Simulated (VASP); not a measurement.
# Sr: surface energy and work function by face

Aim: compare the low-index faces of Sr at one level of theory.

Calculated with VASP 6.6.1; PBE; plane waves and PAW (Sr_sv).

## (1) Set-up

It takes space group Fm-3m (No. 225, cubic). Conventional cell: a = 6.080 Å, b = 6.080 Å, c = 6.080 Å, α = 90.00°, β = 90.00°, γ = 90.00°. Nearest to Sr lie 12 Sr at 4.30 Å.

## (2) The bulk reference, job relaxation, k-mesh 11×11×11

The bulk crystal is relaxed first, so that the slabs are cut at this functional's lattice.

Input file INCAR:

```
SYSTEM = Sr
PREC = Accurate
ENCUT = 420
EDIFF = 1E-06
NELM = 120
ISMEAR = 1
SIGMA = 0.15
LREAL = .FALSE.
ALGO = Normal
GGA = PE
NBANDS = 11
LORBIT = 11
LWAVE = .FALSE.
LCHARG = .FALSE.
KPAR = 4
LASPH = .TRUE.
IBRION = 2
NSW = 30
ISIF = 3
EDIFFG = -0.01
POTIM = 0.4
```

Input file POSCAR:

```
Sr
1.0
    0.0000000000      3.0400000000      3.0400000000
    3.0400000000      0.0000000000      3.0400000000
    3.0400000000      3.0400000000      0.0000000000
Sr
1
Direct
    0.0000000000      0.0000000000      0.0000000000
```

Input file KPOINTS:

```
Automatic mesh
0
Gamma
11 11 11
0 0 0
```

PAW data sets: Sr_sv (PBE family, release 64).

On the command line:

```bash
$ mpirun -np 4 vasp_std
```

Output:

```text
[banner, memory and clock lines left out]
running    4 mpi-ranks, on    1 nodes
 distrk:  each k-point on    1 cores,    4 groups
 distr:  one band on    1 cores,    1 groups

 POSCAR found type information on POSCAR Sr
 POSCAR found :  1 types and       1 ions
 LDA part: xc-table for (Slater+PW92), standard interpolation
 POSCAR, INCAR and KPOINTS ok, starting setup
 FFT: planning ... GRIDC
 FFT: planning ... GRID_SOFT
 FFT: planning ... GRID
 WAVECAR not read
 entering main loop
       N       E                     dE             d eps       ncg     rms          rms(c)
DAV:   1     0.314712534081E+02    0.31471E+02   -0.42478E+03  1240   0.661E+02
DAV:   2    -0.256288996504E+00   -0.31728E+02   -0.31157E+02  1434   0.139E+02
DAV:   3    -0.158026921776E+01   -0.13240E+01   -0.13131E+01  1878   0.209E+01
DAV:   4    -0.163400707960E+01   -0.53738E-01   -0.53595E-01  1518   0.382E+00
DAV:   5    -0.163534317079E+01   -0.13361E-02   -0.13360E-02  1817   0.449E-01    0.111E+01
DAV:   6    -0.163629671626E+01   -0.95355E-03   -0.64235E-03  1415   0.887E-01    0.625E+00
DAV:   7    -0.163682790668E+01   -0.53119E-03   -0.11299E-02  1357   0.115E+00    0.279E-01
DAV:   8    -0.163680349737E+01    0.24409E-04   -0.13214E-03  1868   0.206E-01    0.657E-02
DAV:   9    -0.163682576100E+01   -0.22264E-04   -0.20554E-05  1504   0.355E-02    0.275E-02
DAV:  10    -0.163683577453E+01   -0.10014E-04   -0.48172E-06  1468   0.180E-02    0.391E-03
DAV:  11    -0.163683530190E+01    0.47263E-06   -0.27589E-07   820   0.422E-03
   1 F= -.16368353E+01 E0= -.16365624E+01  d E =-.163684E+01
 curvature:   0.00 expect dE= 0.000E+00 dE for cont linesearch  0.000E+00
 trial: gam= 0.00000 g(F)=  0.568E-63 g(S)=  0.139E-02 ort = 0.000E+00 (trialstep = 0.100E+01)
 search vector abs. value=  0.139E-02
 bond charge predicted
       N       E                     dE             d eps       ncg     rms          rms(c)
DAV:   1    -0.164736091624E+01   -0.10525E-01   -0.24534E-01  1488   0.354E+00    0.711E-01
DAV:   2    -0.164062745830E+01    0.67335E-02   -0.26226E-02  1459   0.121E+00    0.326E-01
DAV:   3    -0.163739858392E+01    0.32289E-02   -0.12305E-02  1893   0.613E-01    0.242E-01
DAV:   4    -0.163772358300E+01   -0.32500E-03   -0.17861E-04  1491   0.105E-01    0.111E-01
DAV:   5    -0.163791716649E+01   -0.19358E-03   -0.85669E-04  1628   0.140E-01    0.282E-02
DAV:   6    -0.163792854847E+01   -0.11382E-04   -0.27494E-05  1546   0.361E-02    0.950E-03
DAV:   7    -0.163792817065E+01    0.37782E-06   -0.14457E-06  1223   0.965E-03
   2 F= -.16379282E+01 E0= -.16377285E+01  d E =-.109287E-02
[...]
3 F= -.16383656E+01 E0= -.16382383E+01  d E =-.153033E-02
 curvature:  -1.00 expect dE=-0.413E-04 dE for cont linesearch -0.413E-04
 ZBRENT: extrapolating
 opt :   2.2216  next Energy=    -1.638412 (dE=-0.158E-02)
 bond charge predicted
       N       E                     dE             d eps       ncg     rms          rms(c)
DAV:   1    -0.163988648967E+01   -0.15206E-02   -0.37911E-02  1482   0.139E+00    0.287E-01
DAV:   2    -0.163883405813E+01    0.10524E-02   -0.40580E-03  1440   0.478E-01    0.129E-01
DAV:   3    -0.163833024138E+01    0.50382E-03   -0.18433E-03  1895   0.237E-01    0.962E-02
DAV:   4    -0.163838407841E+01   -0.53837E-04   -0.25120E-05  1491   0.388E-02    0.452E-02
DAV:   5    -0.163841824163E+01   -0.34163E-04   -0.14558E-04  1623   0.570E-02    0.105E-02
DAV:   6    -0.163842043842E+01   -0.21968E-05   -0.37039E-06  1355   0.139E-02    0.349E-03
DAV:   7    -0.163842050439E+01   -0.65965E-07   -0.17012E-07   745   0.403E-03
   4 F= -.16384205E+01 E0= -.16383308E+01  d E =-.158520E-02
 curvature:  -1.13 expect dE=-0.137E-06 dE for cont linesearch -0.137E-06
 trial: gam=-0.00929 g(F)=  0.153E-61 g(S)=  0.122E-06 ort = 0.130E-04 (trialstep = 0.124E+01)
 search vector abs. value=  0.111E-09
 reached required accuracy - stopping structural energy minimisation
```

Elapsed: 12 s, on 4 MPI ranks of Intel Xeon 6975P-C (Granite Rapids), shared host; peak memory 0.69 GiB.

The logs omit lines about the potential files and the build; timing stands in the text.

Parts of OUTCAR (step 2):

```text
ion  position               nearest neighbor table
   1  0.000  0.000  0.000-

  LATTYP: Found a face centered cubic cell.
 ALAT       =     6.0800000000

 Subroutine GETGRP returns: Found 48 space group operations
 (whereof 48 operations were pure point group operations)

The static configuration has the point symmetry O_h .

 Found     56 irreducible k-points:

   k-points           NKPTS =     56   k-points in BZ     NKDIM =     56   number of bands    NBANDS=     11

   dimension x,y,z NGX =    30 NGY =   30 NGZ =   30
   dimension x,y,z NGXF=    60 NGYF=   60 NGZF=   60

   ENCUT  =  420.0 eV  30.87 Ry    5.56 a.u.   7.18  7.18  7.18*2*pi/ulx,y,z

   NELECT =      10.0000    total number of electrons

 k-points in reciprocal lattice and weights: Automatic mesh
   0.00000000  0.00000000  0.00000000       0.001
   0.09090909  0.00000000  0.00000000       0.006
   0.18181818  0.00000000  0.00000000       0.006
   0.27272727  0.00000000  0.00000000       0.006
   0.36363636  0.00000000  0.00000000       0.006
   0.45454545  0.00000000  0.00000000       0.006
   0.09090909  0.09090909  0.00000000       0.005
   0.18181818  0.09090909  0.00000000       0.018
   0.27272727  0.09090909  0.00000000       0.018
[...]
-0.36363636  0.45454545  0.18181818       0.018
  -0.27272727  0.45454545  0.18181818       0.018

 average (electrostatic) potential at core
       1 -40.9877

 E-fermi :   1.6212

 k-point     1 :       0.0000    0.0000    0.0000
  band No.  band energies     occupation
      1     -35.0027      2.00000
      2     -16.8881      2.00000
      3     -16.8881      2.00000
      4     -16.8881      2.00000
      5      -2.0498      2.00000
      6       3.9565     -0.00000
      7       3.9565     -0.00000
      8       3.9565     -0.00000
      9       5.4321      0.00000
     10       5.4321      0.00000
    ...

 k-point     2 :       0.0909    0.0000    0.0000
  band No.  band energies     occupation
      1     -35.0016      2.00000
      2     -16.9045      2.00000
      3     -16.8903      2.00000
      4     -16.8903      2.00000
      5      -1.9160      2.00000
      6       3.7498     -0.00000
      7       4.0190     -0.00000
      8       4.0190     -0.00000
      9       5.3491      0.00000
     10       5.3491      0.00000
    ...

 k-point     3 :       0.1818    0.0000    0.0000
  band No.  band energies     occupation
      1     -34.9986      2.00000
      2     -16.9479      2.00000
      3     -16.8962      2.00000
      4     -16.8962      2.00000
      5      -1.5300      2.00000
      6       3.2760     -0.00000
      7       4.1253     -0.00000
      8       4.1253     -0.00000
      9       5.2571      0.00000
     10       5.2571      0.00000
    ...

  Total       -0.0010257     -0.0010257     -0.0010257      0.0000000     -0.0000000     -0.0000000
  in kB       -0.0300855     -0.0300855     -0.0300855      0.0000000     -0.0000000     -0.0000000
  external PRESSURE =      -0.0300855 kB  Pullay stress =       0.0000000 kB

  energy-cutoff  :      420.00
  volume of cell :       54.62
      direct lattice vectors                 reciprocal lattice vectors
     0.000000000  3.011485083  3.011485083    -0.166031040  0.166031040  0.166031040
     3.011485083  0.000000000  3.011485083     0.166031040 -0.166031040  0.166031040
     3.011485083  3.011485083  0.000000000     0.166031040  0.166031040 -0.166031040

 POSITION                                       TOTAL-FORCE (eV/Angst)
 -----------------------------------------------------------------------------------
      0.00000      3.01149      3.01149         0.000000     -0.000000     -0.000000
 -----------------------------------------------------------------------------------
    total drift:                                0.000000      0.000000      0.000000

  FREE ENERGIE OF THE ION-ELECTRON SYSTEM (eV)
  ---------------------------------------------------
  free  energy   TOTEN  =        -1.6384205044 eV

  energy  without entropy=       -1.6381512424  energy(sigma->0) =       -1.63833075

 reached required accuracy - stopping structural energy minimisation

 total charge
# of ion       s       p       d       tot
------------------------------------------
    1        2.065   5.709   0.133   7.907

[... 3 further parts left out ...]
```

CONTCAR:

```
Sr
   1.00000000000000
     0.0000000000000000    3.0114850825466548    3.0114850825466548
     3.0114850825466548    0.0000000000000000    3.0114850825466548
     3.0114850825466548    3.0114850825466548    0.0000000000000000
  Sr
     1
Direct
     1.0000000000000000    0.0000000000000000    0.0000000000000000
```

The k-mesh is coarse for a metal. The run keeps the 48 symmetry operations of its start, so it cannot find a distortion of lower symmetry.

Step by step:

```
step  energy less that of the first step (eV)  largest force (eV/Å)  pressure (GPa)  volume (Å³)
   1                                   0.0000                0.0000           -0.31        56.19
   2                                  -0.0011                0.0000           -0.17        55.48
   3                                  -0.0015                0.0000           -0.06        54.90
   4                                  -0.0016                0.0000            0.00        54.62
```

```
conventional cell, symmetrised  before  after  change
                         a (Å)   6.080  6.023  -0.9 %
                         b (Å)   6.080  6.023  -0.9 %
                         c (Å)   6.080  6.023  -0.9 %
              volume (Å³/atom)   56.19  54.62  -2.8 %
```

The relaxed structure:

```
Sr
1.0
     0.00000    3.01149    3.01149
     3.01149    0.00000    3.01149
     3.01149    3.01149    0.00000
Sr
1
Direct
  0.00000 0.00000 0.00000
```

Numbers from this step:

| Quantity | Value |
| --- | --- |
| electronic cycles | 32 |
| electrons | 10 |
| free energy (TOTEN) | -1.638 eV |
| energy at zero smearing | -1.638 eV |
| Fermi energy | 1.621 eV |
| metallic | yes |

The run ended after 4 ionic steps, 0.002 eV below its first step, once forces and stress met EDIFFG = -0.01.

Energy at zero smearing: -1.63833 eV.

## (3) The bulk reference, job self-consistent run, k-mesh 13×13×13

Input file INCAR:

```
SYSTEM = Sr
PREC = Normal
ENCUT = 320
EDIFF = 1E-06
NELM = 120
ISMEAR = 1
SIGMA = 0.15
LREAL = .FALSE.
ALGO = Fast
GGA = PE
NBANDS = 11
LORBIT = 11
LWAVE = .FALSE.
LCHARG = .FALSE.
KPAR = 4
LASPH = .TRUE.
```

Input file POSCAR:

```
Sr
1.0
    0.0000000000      3.0114850825      3.0114850825
    3.0114850825      0.0000000000      3.0114850825
    3.0114850825      3.0114850825      0.0000000000
Sr
1
Direct
    0.0000000000      0.0000000000      0.0000000000
```

Input file KPOINTS:

```
Automatic mesh
0
Gamma
13 13 13
0 0 0
```

On the command line:

```bash
$ mpirun -np 4 vasp_std
```

Output:

```text
[... set-up lines as in an earlier step ...]
 entering main loop
       N       E                     dE             d eps       ncg     rms          rms(c)
DAV:   1     0.242193611138E+02    0.24219E+02   -0.37511E+03  1888   0.543E+02
DAV:   2    -0.543501490173E+00   -0.24763E+02   -0.24368E+02  2203   0.120E+02
DAV:   3    -0.159252562193E+01   -0.10490E+01   -0.10407E+01  2683   0.181E+01
DAV:   4    -0.163641887623E+01   -0.43893E-01   -0.43820E-01  2373   0.352E+00
DAV:   5    -0.163747972964E+01   -0.10609E-02   -0.10608E-02  2604   0.430E-01    0.113E+01
RMM:   6    -0.163765628023E+01   -0.17655E-03   -0.57436E-03  1967   0.833E-01    0.642E+00
RMM:   7    -0.163771688151E+01   -0.60601E-04   -0.11215E-02  2083   0.118E+00    0.264E-01
RMM:   8    -0.163778943693E+01   -0.72555E-04   -0.26240E-03  2479   0.301E-01    0.696E-02
RMM:   9    -0.163786674134E+01   -0.77304E-04   -0.54047E-04  2924   0.918E-02    0.518E-02
RMM:  10    -0.163789931195E+01   -0.32571E-04   -0.91154E-05  2615   0.554E-02    0.699E-02
RMM:  11    -0.163789633552E+01    0.29764E-05   -0.50183E-05  2756   0.377E-02    0.457E-03
WARNING in EDDRMM: call to ZHEGV failed, returncode =   8  4      5
RMM:  12    -0.163789674202E+01   -0.40650E-06   -0.60615E-06  2493   0.110E-02
   1 F= -.16378967E+01 E0= -.16373277E+01  d E =-.170718E-02
```

Elapsed: 2.8 s, on 4 MPI ranks; peak memory 0.52 GiB.

From OUTCAR (step 3):

```text
  LATTYP: Found a face centered cubic cell.
 ALAT       =     6.0229701650

The static configuration has the point symmetry O_h .

 Found     84 irreducible k-points:

   k-points           NKPTS =     84   k-points in BZ     NKDIM =     84   number of bands    NBANDS=     11

   dimension x,y,z NGX =    20 NGY =   20 NGZ =   20
   dimension x,y,z NGXF=    40 NGYF=   40 NGZF=   40

   ENCUT  =  320.0 eV  23.52 Ry    4.85 a.u.   6.21  6.21  6.21*2*pi/ulx,y,z

   NELECT =      10.0000    total number of electrons

 E-fermi :   1.6214

 k-point     1 :       0.0000    0.0000    0.0000
  band No.  band energies     occupation
      1     -34.9996      2.00000
      2     -16.8848      2.00000
      3     -16.8848      2.00000
      4     -16.8848      2.00000
      5      -2.0503      2.00000
      6       3.9581     -0.00000
      7       3.9581     -0.00000
      8       3.9581     -0.00000
      9       5.4351      0.00000
     10       5.4351      0.00000
    ...

 k-point     2 :       0.0769    0.0000    0.0000
  band No.  band energies     occupation
      1     -34.9988      2.00000
      2     -16.8965      2.00000
      3     -16.8863      2.00000
      4     -16.8863      2.00000
      5      -1.9543      2.00000
      6       3.8066     -0.00000
      7       4.0041     -0.00000
      8       4.0041     -0.00000
      9       5.3728      0.00000
     10       5.3728      0.00000
    ...

  Total       -0.0065578     -0.0065578     -0.0065578      0.0000000      0.0000000     -0.0000000
  in kB       -0.1923509     -0.1923509     -0.1923509      0.0000000      0.0000000     -0.0000000
  external PRESSURE =      -0.1923509 kB  Pullay stress =       0.0000000 kB

  energy-cutoff  :      320.00
  volume of cell :       54.62
      direct lattice vectors                 reciprocal lattice vectors
     0.000000000  3.011485083  3.011485083    -0.166031040  0.166031040  0.166031040
     3.011485083  0.000000000  3.011485083     0.166031040 -0.166031040  0.166031040
     3.011485083  3.011485083  0.000000000     0.166031040  0.166031040 -0.166031040

 POSITION                                       TOTAL-FORCE (eV/Angst)
 -----------------------------------------------------------------------------------
      0.00000      0.00000      0.00000        -0.000000      0.000000     -0.000000
 -----------------------------------------------------------------------------------
    total drift:                                0.000000      0.000000      0.000000

  FREE ENERGIE OF THE ION-ELECTRON SYSTEM (eV)
  ---------------------------------------------------
  free  energy   TOTEN  =        -1.6378967420 eV

  energy  without entropy=       -1.6361895629  energy(sigma->0) =       -1.63732768

 total charge
# of ion       s       p       d       tot
------------------------------------------
    1        2.064   5.706   0.133   7.903

[... 2 parts as in an earlier step ...]

[... 6 further parts left out ...]
```

This step gave:

```
electronic cycles       : 12
energy at zero smearing : -1.637 eV
```

Energy at zero smearing: -1.63733 eV.

The run ends at a pressure of -0.02 GPa.

[end of part 1 of 6]

[Lines on the potential files, build, host, timing and source positions are cut from VASP's logs without a mark.]

[Logs are printed without paths, hosts, clocks, repeated set-up lines and the standing remarks that a program may print on its own settings, such as how far it seeks lower states.]

[Hosts, paths, dates, database ids (printed as entryN), source tags and the programs' standing remarks are cut or masked in the printed files.]

[Runs that stopped without an error message from VASP are left out.]

[In band tables of VASP the shares of atoms and orbitals are scaled to a sum of 1 inside the atoms' spheres.]
